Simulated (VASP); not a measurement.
Method: PBE GGA with D3 dispersion (zero damping), VASP's PBE PAW potentials (set 64) (plane waves; VASP).

A VASP calculation is set up with these files.

File POSCAR:
```
ZrS2
1.0
  1.8688048611  -3.2368649915   0.0000000000
  1.8688048611   3.2368649915   0.0000000000
  0.0000000000   0.0000000000   5.9363667933
Zr S
1 2
direct
  0.0000000000   1.0000000000   0.0000000000
  0.3333330000   0.6666670000   0.2492401381
  0.6666670000   0.3333330000   0.7507598619
```

### KPOINTS
```
Regular mesh
0
gamma
7 7 4
```

### INCAR
```
# general
SYSTEM =ZrS2
PREC   =Accurate
ENCUT  =520
LREAL  =.FALSE.
LASPH  =.TRUE.

# electronic loop
EDIFF  =1E-7
NELM   =100
ALGO   =Normal
LMAXMIX=4

# smearing
ISMEAR =0
SIGMA  =0.05

# functional
GGA    =PE
IVDW   =11

# ions
IBRION =2
NSW    =30
ISIF   =4
EDIFFG =-0.01

# output
LWAVE  =.FALSE.
LCHARG =.FALSE.
```

POTCAR, in this order: Zr_sv S (PBE.64 set). Program: vasp_std.

The resulting files:

**OSZICAR**
```
       N       E                     dE             d eps       ncg     rms          rms(c)
DAV:   1     0.172389383705E+03    0.17239E+03   -0.11940E+04   896   0.137E+03
DAV:   2    -0.135378799521E+02   -0.18593E+03   -0.18351E+03  1176   0.310E+02
DAV:   3    -0.234495340132E+02   -0.99117E+01   -0.98977E+01  1584   0.680E+01
DAV:   4    -0.236904965089E+02   -0.24096E+00   -0.24093E+00  1256   0.929E+00
DAV:   5    -0.236965399637E+02   -0.60435E-02   -0.60433E-02  1464   0.117E+00    0.148E+01
DAV:   6    -0.214114299109E+02    0.22851E+01   -0.10140E+01  1072   0.170E+01    0.768E+00
DAV:   7    -0.213626996361E+02    0.48730E-01   -0.62119E-01  1384   0.486E+00    0.363E+00
DAV:   8    -0.213632916498E+02   -0.59201E-03   -0.94333E-02  1240   0.209E+00    0.690E-01
DAV:   9    -0.213648646989E+02   -0.15730E-02   -0.11654E-02  1272   0.760E-01    0.471E-01
DAV:  10    -0.213651652305E+02   -0.30053E-03   -0.16896E-03  1272   0.304E-01    0.153E-01
DAV:  11    -0.213651777894E+02   -0.12559E-04   -0.18884E-04  1144   0.838E-02    0.546E-02
DAV:  12    -0.213652058983E+02   -0.28109E-04   -0.67853E-05  1256   0.559E-02    0.266E-02
DAV:  13    -0.213652069639E+02   -0.10656E-05   -0.28172E-06  1272   0.109E-02    0.136E-02
DAV:  14    -0.213652074782E+02   -0.51427E-06   -0.20286E-06  1208   0.935E-03    0.182E-03
DAV:  15    -0.213652076264E+02   -0.14821E-06   -0.11240E-07   928   0.225E-03    0.652E-04
DAV:  16    -0.213652076687E+02   -0.42363E-07   -0.19165E-08   760   0.858E-04
   1 F= -.21972642E+02 E0= -.21972642E+02  d E =-.219726E+02
       N       E                     dE             d eps       ncg     rms          rms(c)
DAV:   1    -0.213983301800E+02   -0.33123E-01   -0.26605E+00   896   0.931E+00    0.135E+00
DAV:   2    -0.214002691276E+02   -0.19389E-02   -0.12176E-01   984   0.221E+00    0.545E-01
DAV:   3    -0.213992900710E+02    0.97906E-03   -0.37520E-03  1440   0.408E-01    0.342E-01
DAV:   4    -0.213988647358E+02    0.42534E-03   -0.34976E-03  1000   0.356E-01    0.836E-02
DAV:   5    -0.213988434278E+02    0.21308E-04   -0.26373E-04  1144   0.107E-01    0.385E-02
DAV:   6    -0.213988294647E+02    0.13963E-04   -0.11871E-04   992   0.606E-02    0.182E-02
DAV:   7    -0.213988315522E+02   -0.20875E-05   -0.12200E-05  1160   0.229E-02    0.617E-03
DAV:   8    -0.213988313481E+02    0.20410E-06   -0.12622E-06  1096   0.726E-03    0.402E-03
DAV:   9    -0.213988313760E+02   -0.27893E-07   -0.21927E-07   936   0.316E-03
   2 F= -.22004134E+02 E0= -.22004134E+02  d E =-.314922E-01
       N       E                     dE             d eps       ncg     rms          rms(c)
DAV:   1    -0.214167907181E+02   -0.17959E-01   -0.39651E+00   896   0.114E+01    0.170E+00
DAV:   2    -0.214193204078E+02   -0.25297E-02   -0.17999E-01   976   0.269E+00    0.684E-01
DAV:   3    -0.214178200049E+02    0.15004E-02   -0.57518E-03  1416   0.501E-01    0.437E-01
DAV:   4    -0.214171681604E+02    0.65184E-03   -0.54155E-03   992   0.442E-01    0.103E-01
DAV:   5    -0.214171324686E+02    0.35692E-04   -0.40360E-04  1120   0.133E-01    0.480E-02
DAV:   6    -0.214171116620E+02    0.20807E-04   -0.19221E-04  1008   0.775E-02    0.228E-02
DAV:   7    -0.214171145052E+02   -0.28432E-05   -0.19575E-05  1144   0.289E-02    0.757E-03
DAV:   8    -0.214171142722E+02    0.23300E-06   -0.23445E-06  1088   0.980E-03    0.450E-03
DAV:   9    -0.214171143468E+02   -0.74557E-07   -0.37886E-07  1136   0.408E-03
   3 F= -.22019035E+02 E0= -.22019035E+02  d E =-.463926E-01
       N       E                     dE             d eps       ncg     rms          rms(c)
DAV:   1    -0.214174039770E+02   -0.28970E-03   -0.15549E-02   896   0.709E-01    0.933E-02
DAV:   2    -0.214174095133E+02   -0.55363E-05   -0.67823E-04   984   0.167E-01    0.400E-02
DAV:   3    -0.214174038430E+02    0.56703E-05   -0.23901E-05  1400   0.317E-02    0.251E-02
DAV:   4    -0.214174021712E+02    0.16718E-05   -0.16093E-05  1008   0.246E-02    0.572E-03
DAV:   5    -0.214174020776E+02    0.93636E-07   -0.12425E-06  1168   0.736E-03    0.279E-03
DAV:   6    -0.214174020903E+02   -0.12672E-07   -0.43869E-07   952   0.383E-03
   4 F= -.22019085E+02 E0= -.22019085E+02  d E =-.464424E-01
       N       E                     dE             d eps       ncg     rms          rms(c)
DAV:   1    -0.214475693686E+02   -0.30167E-01   -0.12688E+00   896   0.896E+00    0.929E-01
DAV:   2    -0.214284153377E+02    0.19154E-01   -0.77368E-02  1048   0.185E+00    0.465E-01
DAV:   3    -0.214254694574E+02    0.29459E-02   -0.71181E-03  1176   0.560E-01    0.196E-01
DAV:   4    -0.214247364982E+02    0.73296E-03   -0.19629E-03  1248   0.321E-01    0.650E-02
DAV:   5    -0.214247141443E+02    0.22354E-04   -0.24005E-04  1240   0.976E-02    0.297E-02
DAV:   6    -0.214247231244E+02   -0.89801E-05   -0.28002E-05  1152   0.347E-02    0.132E-02
DAV:   7    -0.214247263146E+02   -0.31902E-05   -0.76699E-06  1040   0.183E-02    0.524E-03
DAV:   8    -0.214247269973E+02   -0.68264E-06   -0.70822E-07  1208   0.633E-03    0.246E-03
DAV:   9    -0.214247270597E+02   -0.62441E-07   -0.41683E-07   912   0.352E-03
   5 F= -.22024460E+02 E0= -.22024460E+02  d E =-.537516E-02
       N       E                     dE             d eps       ncg     rms          rms(c)
DAV:   1    -0.214361610857E+02   -0.11434E-01   -0.50475E-01   896   0.566E+00    0.584E-01
DAV:   2    -0.214284940939E+02    0.76670E-02   -0.30909E-02  1048   0.117E+00    0.294E-01
DAV:   3    -0.214273242223E+02    0.11699E-02   -0.28209E-03  1184   0.354E-01    0.123E-01
DAV:   4    -0.214270297569E+02    0.29447E-03   -0.77978E-04  1240   0.201E-01    0.418E-02
DAV:   5    -0.214270200629E+02    0.96940E-05   -0.96371E-05  1224   0.619E-02    0.189E-02
DAV:   6    -0.214270235839E+02   -0.35210E-05   -0.11367E-05  1168   0.222E-02    0.837E-03
DAV:   7    -0.214270248603E+02   -0.12764E-05   -0.30923E-06  1016   0.116E-02    0.331E-03
DAV:   8    -0.214270251204E+02   -0.26012E-06   -0.30143E-07  1144   0.410E-03    0.155E-03
DAV:   9    -0.214270251318E+02   -0.11385E-07   -0.16170E-07   592   0.225E-03
   6 F= -.22025495E+02 E0= -.22025495E+02  d E =-.641058E-02
```

### OUTCAR
```
------------------------ aborting loop because EDIFF is reached ----------------------------------------
 Edisp (eV)   -0.59847
  FORCE on cell =-STRESS in cart. coord.  units (eV):
  Direction    XX          YY          ZZ          XY          YZ          ZX
  --------------------------------------------------------------------------------------
  Total      -0.48826    -0.48826    -0.47903     0.00000     0.00000     0.00000
  in kB     -10.89231   -10.89231   -10.68637     0.00000     0.00000     0.00000
  external pressure =      -10.82 kB  Pullay stress =        0.00 kB
  volume of cell :       71.82
      direct lattice vectors                 reciprocal lattice vectors
     1.841696233 -3.189911465  0.000000000     0.271488854 -0.156744162 -0.000000000
     1.841696233  3.189911465 -0.000000000     0.271488854  0.156744162  0.000000000
     0.000000000 -0.000000000  6.112412262    -0.000000000  0.000000000  0.163601530
 POSITION                                       TOTAL-FORCE (eV/Angst)
 -----------------------------------------------------------------------------------
      0.00000     -0.00000      6.11241        -0.000000     -0.000000      0.000000
      1.84170      1.06331      1.44940         0.000000     -0.000000      0.004442
      1.84170     -1.06331      4.66301         0.000000      0.000000     -0.004442
 -----------------------------------------------------------------------------------
    total drift:                                0.000000     -0.000000      0.000000
  FREE ENERGIE OF THE ION-ELECTRON SYSTEM (eV)
  ---------------------------------------------------
  free  energy   TOTEN  =       -22.0254953076 eV

  energy  without entropy=      -22.0254953076  energy(sigma->0) =      -22.02549531

 reached required accuracy - stopping structural energy minimisation
```
(Selected blocks of OUTCAR.)

### CONTCAR
```
ZrS2
   1.00000000000000
     1.8416962333661833   -3.1899114649453728    0.0000000000000000
     1.8416962333661833    3.1899114649453728   -0.0000000000000000
     0.0000000000000000   -0.0000000000000000    6.1124122623057406
  Zr              S
     1     2
Direct
     0.0000000000000000    0.0000000000000000    1.0000000000000000
     0.3333330000000032    0.6666669999999968    0.2371244997135300
     0.6666669999999968    0.3333330000000032    0.7628755002864700
```

The compound is ZrS2 in the 1T layered structure. This cell is one point of a volume scan, at 1.06 of the reference volume. Symmetry was kept, so distortions that lower it aren't found.
